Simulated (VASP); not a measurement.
# GaBi2As (CuAu-ordered zincblende type (invented)) (P-4m2) in VASP: a series of runs

GaBi2As (CuAu-ordered zincblende type (invented)) is run at these levels: PBE; tasks: single point, relaxation of cell and atoms.

All numbers are computed with VASP 6.6.1; they aren't measurements. Logs are shortened: lines on timing, memory, paths and dates and some standing lists are left out, and cuts for length are marked.

## (1) The cell of the first run

It takes space group P-4m2 (No. 115, tetragonal). The conventional cell has a = 4.679 Å, b = 4.679 Å, c = 6.538 Å, α = 90.00°, β = 90.00°, γ = 90.00°. Ga (site symmetry -4m2) has 4 Bi at 2.81 Å within 3.7 Å. Within 3.8 Å of As (site symmetry -4m2) lie 4 Bi at 2.90 Å. Bi (site symmetry 2mm) has 2 Ga at 2.81 Å and 2 As at 2.90 Å within 3.7 Å.

## (2) Single point, PBE

The input, INCAR:

```
PREC = Accurate ; ENCUT = 520
EDIFF = 1E-6 ; ISMEAR = 0
SIGMA = 0.1 ; LREAL = False
LASPH = True ; NELM = 100
ALGO = Fast ; ISIF = 2
LWAVE = False ; LCHARG = True
GGA = PE ; LELF = True
LVHAR = True ; NBANDS = 32
```

The input, KPOINTS:

```
regular mesh
0
Gamma
  4 4 4
```

The input, POSCAR:

```
GaBi2As
1.0
    4.6785920887      0.0000000000      0.0000000000
    0.0000000000      4.6785920887      0.0000000000
    0.0000000000      0.0000000000      6.5383082819
Ga As Bi
1 1 2
Direct
    0.0000000000      0.0000000000      0.0000000000
    0.5000000000      0.5000000000      0.5000000000
    0.0000000000      0.5000000000      0.2372367607
    0.5000000000      0.0000000000      0.7627632393
```

Potentials or basis: VASP PAW PBE potentials, release 64 (Ga_d, As, Bi_d).

Command:

```
$ cat potpaw_PBE.64/Ga_d/POTCAR potpaw_PBE.64/As/POTCAR potpaw_PBE.64/Bi_d/POTCAR > POTCAR
$ mpirun -np 1 vasp_std > vasp.out
```

OUTCAR:

```text
PREC = Accurate
   ENCUT = 520
   EDIFF = 1E-6
   ISMEAR = 0
   LREAL = False
   LASPH = True
   NELM = 100
   ISIF = 2
   GGA = PE

 ion  position               nearest neighbor table
   1  0.000  0.000  0.000-   3 2.81   4 2.81   3 2.81   4 2.81
   2  0.500  0.500  0.500-   3 2.90   4 2.90   4 2.90   3 2.90
   3  0.000  0.500  0.237-   1 2.81   1 2.81   2 2.90   2 2.90
   4  0.500  0.000  0.763-   1 2.81   1 2.81   2 2.90   2 2.90

  LATTYP: Found a simple tetragonal cell.
 ALAT       =     4.6785920887
 C/A-ratio  =     1.3974948356

  Lattice vectors:

 A1 = (   4.6785920887,   0.0000000000,   0.0000000000)
 A2 = (   0.0000000000,   4.6785920887,   0.0000000000)
 A3 = (   0.0000000000,   0.0000000000,   6.5383082819)

Analysis of symmetry for initial positions (statically):
=====================================================================
 Subroutine PRICEL returns:
 Original cell was already a primitive cell.

 Routine SETGRP: Setting up the symmetry group for a
 simple tetragonal supercell.

 Subroutine GETGRP returns: Found  8 space group operations
 (whereof  8 operations were pure point group operations)
 out of a pool of 16 trial point group operations.

The static configuration has the point symmetry D_2d.

Analysis of symmetry for dynamics (positions and initial velocities):
=====================================================================
 Subroutine PRICEL returns:
 Original cell was already a primitive cell.

 Routine SETGRP: Setting up the symmetry group for a
 simple tetragonal supercell.

 Subroutine GETGRP returns: Found  8 space group operations
 (whereof  8 operations were pure point group operations)
 out of a pool of 16 trial point group operations.

The dynamic configuration has the point symmetry D_2d.

 Subroutine INISYM returns: Found  8 space group operations
 (whereof  8 operations are pure point group operations),
 and found     1 'primitive' translations

----------------------------------------------------------------------------------------

                                     Primitive cell

  volume of cell :     143.1185

  direct lattice vectors                    reciprocal lattice vectors
     4.678592089  0.000000000  0.000000000     0.213739514  0.000000000  0.000000000
     0.000000000  4.678592089  0.000000000     0.000000000  0.213739514  0.000000000
     0.000000000  0.000000000  6.538308282     0.000000000  0.000000000  0.152944761

  length of vectors
     4.678592089  4.678592089  6.538308282     0.213739514  0.213739514  0.152944761

  position of ions in fractional coordinates (direct lattice)
     0.000000000  0.000000000  0.000000000
     0.500000000  0.500000000  0.500000000
     0.000000000  0.500000000  0.237236761
     0.500000000  0.000000000  0.762763239

  ion indices of the primitive-cell ions
   primitive index   ion index
                 1           1
                 2           2
                 3           3
                 4           4

----------------------------------------------------------------------------------------

 KPOINTS: regular mesh

Automatic generation of k-mesh.
 Grid dimensions read from file:
 generate k-points for:    4    4    4

 Generating k-lattice:

  Cartesian coordinates                     Fractional coordinates (reciprocal lattice)
     0.053434879  0.000000000  0.000000000     0.250000000  0.000000000  0.000000000
     0.000000000  0.053434879  0.000000000     0.000000000  0.250000000  0.000000000
     0.000000000  0.000000000  0.038236190     0.000000000  0.000000000  0.250000000

  Length of vectors
     0.053434879  0.053434879  0.038236190

  Shift w.r.t. Gamma in fractional coordinates (k-lattice)
     0.000000000  0.000000000  0.000000000

 Subroutine IBZKPT returns following result:
 ===========================================

 Found     18 irreducible k-points:

 Following reciprocal coordinates:
            Coordinates               Weight
  0.000000  0.000000  0.000000      1.000000
  0.250000  0.000000  0.000000      4.000000
  0.500000  0.000000  0.000000      2.000000
  0.250000  0.250000  0.000000      4.000000
  0.500000  0.250000  0.000000      4.000000
  0.500000  0.500000  0.000000      1.000000
[... 10 lines left out ...]
  0.500000  0.250000  0.500000      4.000000
  0.500000  0.500000  0.500000      1.000000
   k-points           NKPTS =     18   k-points in BZ     NKDIM =     18   number of bands    NBANDS=     32
   number of dos      NEDOS =    301   number of ions     NIONS =      4
   total plane-waves  NPLWV =  64800
   dimension x,y,z NGX =    36 NGY =   36 NGZ =   50
   dimension x,y,z NGXF=    72 NGYF=   72 NGZF=  100
   ions per type =               1   1   2
   NGX,Y,Z   is equivalent  to a cutoff of  12.79, 12.79, 12.71 a.u.
   NGXF,Y,Z  is equivalent  to a cutoff of  25.58, 25.58, 25.43 a.u.
 SYSTEM =  unknown system
   PREC   = accura    normal or accurate (medium, high low for compatibility)
   ISTART =      0    job   : 0-new  1-cont  2-samecut
   ICHARG =      2    charge: 1-file 2-atom 10-const
   ISPIN  =      1    spin polarized calculation?
   LNONCOLLINEAR =      F non collinear calculations
   LSORBIT =      F    spin-orbit coupling
   LASPH  =      T    aspherical Exc in radial PAW
   ENCUT  =  520.0 eV  38.22 Ry    6.18 a.u.   8.70  8.70 12.16*2*pi/ulx,y,z
   NELM   =    100;   NELMIN=  2; NELMDL= -5     # of ELM steps
   EDIFF  = 0.1E-05   stopping-criterion for ELM
   LREAL  =      F    real-space projection
   EDIFFG = 0.1E-04   stopping-criterion for IOM
   NSW    =      0    number of steps for IOM
   IBRION =     -1    ionic relax: 0-MD 1-quasi-New 2-CG
   NFREE  =      0    steps in history (QN), initial steepest desc. (CG)
   ISIF   =      2    stress and relaxation
   ISYM   =      2    0-nonsym 1-usesym 2-fastsym
   POTIM  = 0.5000    time-step for ionic-motion
   TEBEG  =    0.0;   TEEND  =   0.0 temperature during run
   PSTRESS=    0.0 pullay stress
   NELECT =      48.0000    total number of electrons
   NUPDOWN=      -1.0000    fix difference up-down
   EMIN   =  10.00;   EMAX   =-10.00  energy-range for DOS
   EFERMI =   0.00;   METHOD = LEGACY
   ISMEAR =     0;   SIGMA  =   0.10  broadening in eV -4-tet -1-fermi 0-gaus
   EFERMI_NEDOS =   21; number of points for ismear=-14 and -15
   IALGO  =     68    algorithm
   IMIX   =      4    mixing-type and parameters
     AMIX     =   0.40;   BMIX     =  1.00
     AMIX_MAG =   1.60;   BMIX_MAG =  1.00
  volume/ion in A,a.u.               =      35.78       241.45
  Fermi-wavevector in a.u.,A,eV,Ry     =   1.137426  2.149424 17.602387  1.293739
  Thomas-Fermi vector in A             =   2.274131
   LORBIT       =      0    0 simple, 1 ext, 2 COOP (PROOUT), +10 PAW based schemes
   GGA     = PE    functional components
   LHFCALC =     F    Hartree Fock is set to
   AEXX    =    0.0000 exact exchange contribution
   IVDW    =     0    specifies the selected vdW correction
   LEPSILON=     F    determine dielectric tensor
   LRPA    =     F    only Hartree local field effects (RPA)
 non-spin polarized calculation
 RMM-DIIS sequential band-by-band and
 Gauss-broadening in eV      SIGMA  =   0.10
  energy-cutoff  :      520.00
  volume of cell :      143.12
 maximum number of plane-waves:      3896
 NGX is ok and might be reduce to    36
   NGX = 17   NGY = 17   NGZ = 25

 number of electron      47.9999973 magnetization

 Free energy of the ion-electron system (eV)
  ---------------------------------------------------
  ext. energy  EPLUGINS =         0.00000000
  ---------------------------------------------------
  free energy    TOTEN  =       -14.57092618 eV

  energy without entropy =      -14.54974356  energy(sigma->0) =      -14.56033487

 E-fermi :   3.9751     XC(G=0):  -8.4850

 val. band max:        3.9736595936   @ k =   0.2500   0.2500   0.2500
 cond. band min:       3.9779352800   @ k =   0.2500   0.2500   0.0000
 fundamental gap:      0.0042756864
 Fermi energy:         3.9750755071

 k-point     1 :       0.0000    0.0000    0.0000
  band No.  band energies     occupation
      1     -19.0338      2.00000
      2     -19.0338      2.00000
      3     -19.0312      2.00000
      4     -19.0301      2.00000
      5     -19.0058      2.00000
      6     -19.0058      2.00000
[... 24 lines left out ...]
     31      10.1640      0.00000
     32      10.1714      0.00000

 k-point     2 :       0.2500    0.0000    0.0000
  band No.  band energies     occupation
      1     -19.0362      2.00000
      2     -19.0332      2.00000
      3     -19.0298      2.00000
      4     -19.0265      2.00000
      5     -19.0079      2.00000
      6     -19.0063      2.00000
[... 24 lines left out ...]
     31       9.0453      0.00000
     32       9.6333      0.00000

 k-point     3 :       0.5000    0.0000    0.0000
  band No.  band energies     occupation
      1     -19.0381      2.00000
      2     -19.0327      2.00000
      3     -19.0290      2.00000
      4     -19.0230      2.00000
      5     -19.0100      2.00000
      6     -19.0068      2.00000
[... 24 lines left out ...]
     31       8.0290      0.00000
     32      10.2691      0.00000

 k-point     4 :       0.2500    0.2500    0.0000
  band No.  band energies     occupation
      1     -19.0411      2.00000
      2     -19.0303      2.00000
      3     -19.0260      2.00000
      4     -19.0259      2.00000
      5     -19.0119      2.00000
      6     -19.0042      2.00000
[... 444 lines left out ...]
     31       7.9749      0.00000
     32      10.1301      0.00000

 k-point    17 :       0.5000    0.2500    0.5000
  band No.  band energies     occupation
      1     -19.0391      2.00000
      2     -19.0345      2.00000
      3     -19.0253      2.00000
      4     -19.0227      2.00000
      5     -19.0118      2.00000
      6     -19.0064      2.00000
[... 24 lines left out ...]
     31       8.8365      0.00000
     32      10.0336      0.00000

 k-point    18 :       0.5000    0.5000    0.5000
  band No.  band energies     occupation
      1     -19.0405      2.00000
      2     -19.0350      2.00000
      3     -19.0219      2.00000
      4     -19.0219      2.00000
      5     -19.0138      2.00000
      6     -19.0059      2.00000
[... 24 lines left out ...]
     31       8.2578      0.00000
     32      11.3003      0.00000

------------------------ aborting loop because EDIFF is reached ----------------------------------------

  FORCE on cell =-STRESS in cart. coord.  units (eV):
  Direction    XX          YY          ZZ          XY          YZ          ZX
  --------------------------------------------------------------------------------------
  -------------------------------------------------------------------------------------
  Total        0.2446534      0.2446534     -0.0760295      0.0000000      0.0000000      0.0000000
  in kB        2.7388368      2.7388368     -0.8511319      0.0000000      0.0000000      0.0000000
  external PRESSURE =       1.5421806 kB  Pullay stress =       0.0000000 kB

 VOLUME and BASIS-vectors are now :
 -----------------------------------------------------------------------------
  energy-cutoff  :      520.00
  volume of cell :      143.12
      direct lattice vectors                 reciprocal lattice vectors
     4.678592089  0.000000000  0.000000000     0.213739514  0.000000000  0.000000000
     0.000000000  4.678592089  0.000000000     0.000000000  0.213739514  0.000000000
     0.000000000  0.000000000  6.538308282     0.000000000  0.000000000  0.152944761

 POSITION                                       TOTAL-FORCE (eV/Angst)
 -----------------------------------------------------------------------------------
      0.00000      0.00000      0.00000         0.000000     -0.000000      0.000000
      2.33930      2.33930      3.26915         0.000000      0.000000      0.000000
      0.00000      2.33930      1.55113         0.000000     -0.000000      0.014996
      2.33930      0.00000      4.98718         0.000000     -0.000000     -0.014996
 -----------------------------------------------------------------------------------
    total drift:                                0.000000      0.000000     -0.000000

  FREE ENERGIE OF THE ION-ELECTRON SYSTEM (eV)
  ---------------------------------------------------
  free  energy   TOTEN  =       -14.5709261844 eV

  energy  without entropy=      -14.5497435587  energy(sigma->0) =      -14.56033487
```

Run time: 88 s. Hardware: 1 thread of Intel Xeon Platinum 8259CL at 2.50GHz (Skylake/Cascade Lake), shared host; peak memory 0.28 GiB.

Results:

```
Free energy            : -14.5709 eV
Pressure               : 0.2 GPa
Largest force          : 0.015 eV/Å
Band gap on the k mesh : zero (bands 24 and 25 overlap by 1.91 eV)
```

Forces on the atoms (eV/Å):
```
Ga   0.000  0.000  0.000
As   0.000  0.000  0.000
Bi   0.000  0.000  0.015
Bi   0.000  0.000 -0.015
```

Caveat: spin-orbit coupling is left out, which moves the levels of the heavy elements.

## (3) Relaxation of cell and atoms, PBE

This run uses another cell than the first one, of 30.81 Å³/atom.

The input, INCAR:

```
SYSTEM = GaBi2As
ALGO     = Normal         ! electronic algorithm
EDIFF    = 1E-6           ! SCF threshold, eV
EDIFFG   = -0.05          ! ionic threshold
ENCUT    = 600            ! plane-wave cutoff, eV
GGA      = PE             ! functional
IBRION   = 2              ! ionic algorithm
ISIF     = 3              ! what is computed and relaxed
ISMEAR   = 0              ! smearing method
LASPH    = .True.         ! aspherical terms in the spheres
LCHARG   = .False.        ! write CHGCAR
LREAL    = .False.        ! projectors in reciprocal space
LWAVE    = .False.        ! write WAVECAR
NELM     = 80             ! most SCF steps
NSW      = 100            ! ionic steps
PREC     = Accurate       ! precision mode
SIGMA    = 0.1            ! smearing width, eV
```

The input, KPOINTS:

```
k-points
0
Gamma
  4 4 4
  0 0 0
```

The input, POSCAR:

```
GaBi2As
1.0
    4.4335800000      0.0000000000      0.0000000000
    0.0000000000      4.4335800000      0.0000000000
    0.0000000000      0.0000000000      6.2700200000
Ga As Bi
1 1 2
Direct
    0.0000000000      0.0000000000      0.0000000000
    0.5000000000      0.5000000000      0.5000000000
    0.0000000000      0.5000000000      0.2500000000
    0.5000000000      0.0000000000      0.7500000000
```

Potentials or basis: VASP PAW PBE potentials, release 64 (Ga_d, As, Bi_d).

Command:

```
$ cat potpaw_PBE.64/Ga_d/POTCAR potpaw_PBE.64/As/POTCAR potpaw_PBE.64/Bi_d/POTCAR > POTCAR
$ mpirun -np 1 vasp_std > vasp.out
```

It took 8.9 min on 1 thread of Intel Xeon Platinum 8259CL at 2.50GHz (Skylake/Cascade Lake), shared host; peak memory 0.3 GiB.

It converged, with:

- Free energy: -14.6067 eV
- Relaxed volume: 35.47 Å³/atom
- Relaxed cell: a = 4.914 Å, b = 4.914 Å, c = 5.875 Å, α = 90.00°, β = 90.00°, γ = 90.00°
- Space group after relaxing (to 0.1 Å): P-4m2 (No. 115)
- Energy gained by relaxing: 126.2 meV/atom
- Ionic steps: 14
- Pressure after relaxing: 0.0 GPa
- Largest force after relaxing: 0.043 eV/Å
- Band gap on the k mesh: zero (bands 24 and 25 overlap by 2.45 eV)

Forces in eV/Å, atoms in the order of the input:
```
Ga   0.000  0.000  0.000
As   0.000  0.000  0.000
Bi   0.000  0.000  0.043
Bi   0.000  0.000 -0.043
```

The path:
```tsv
step	energy change (eV)	largest force (eV/Å)	pressure (GPa)	volume (Å³)
1	0.0000	0.7209	7.35	123.25
2	-0.4390	0.0769	-1.12	150.20
3	-0.4556	0.1739	0.03	144.92
4	-0.4557	0.1620	-0.11	145.43
5	-0.4620	0.1198	-0.11	145.18
6	-0.4745	0.0201	-0.03	144.40
7	-0.4719	0.2982	0.18	142.66
8	-0.4783	0.1288	0.04	143.73
9	-0.4847	0.1451	0.01	143.85
10	-0.4991	0.1142	-0.28	144.06
11	-0.4858	0.0283	-0.99	143.77
12	-0.5008	0.1020	-0.41	144.08
13	-0.5042	0.0619	-0.12	142.62
14	-0.5048	0.0429	0.02	141.88
```

Final structure:
```
Ga As Bi
1.0
     4.91427    0.00000    0.00000
     0.00000    4.91427    0.00000
     0.00000    0.00000    5.87486
Ga As Bi
1 1 2
Direct
  0.00000 0.00000 0.00000
  0.50000 0.50000 0.50000
  0.00000 0.50000 0.24429
  0.50000 0.00000 0.75571
```

Levels at points of the mesh, in eV from the Fermi level:
| k point | band 20 | band 21 | band 22 | band 23 | band 24 | band 25 | band 26 | band 27 | band 28 |
| --- | --- | --- | --- | --- | --- | --- | --- | --- | --- |
| (0.00, 0.00, 0.00) | -3.66 | -3.66 | -1.17 | -1.12 | -1.12 | -0.38 | 0.18 | 1.40 | 1.63 |
| (0.50, 0.00, 0.00) | -3.23 | -3.13 | -3.07 | -1.89 | -0.72 | 0.57 | 2.25 | 2.34 | 2.45 |
| (0.50, 0.50, 0.00) | -3.29 | -2.86 | -2.86 | -2.03 | -0.42 | 0.31 | 0.31 | 1.02 | 4.37 |
| (0.00, 0.00, 0.50) | -3.21 | -3.21 | -2.12 | -2.12 | -0.97 | -0.59 | 0.71 | 1.81 | 2.88 |
| (0.50, 0.00, 0.50) | -2.99 | -2.62 | -1.86 | -1.78 | -1.56 | -0.70 | 1.78 | 2.44 | 2.48 |
| (0.50, 0.50, 0.50) | -3.93 | -3.46 | -3.46 | -2.97 | 1.74 | 1.90 | 1.90 | 2.95 | 3.57 |

Caveat: the volume moved by over 15 % at a fixed basis, so the end points are rough; spin-orbit coupling is left out, which moves the levels of the heavy elements; the relaxation stopped at a loose force limit of 0.05 eV/Å, so its end isn't a converged minimum.
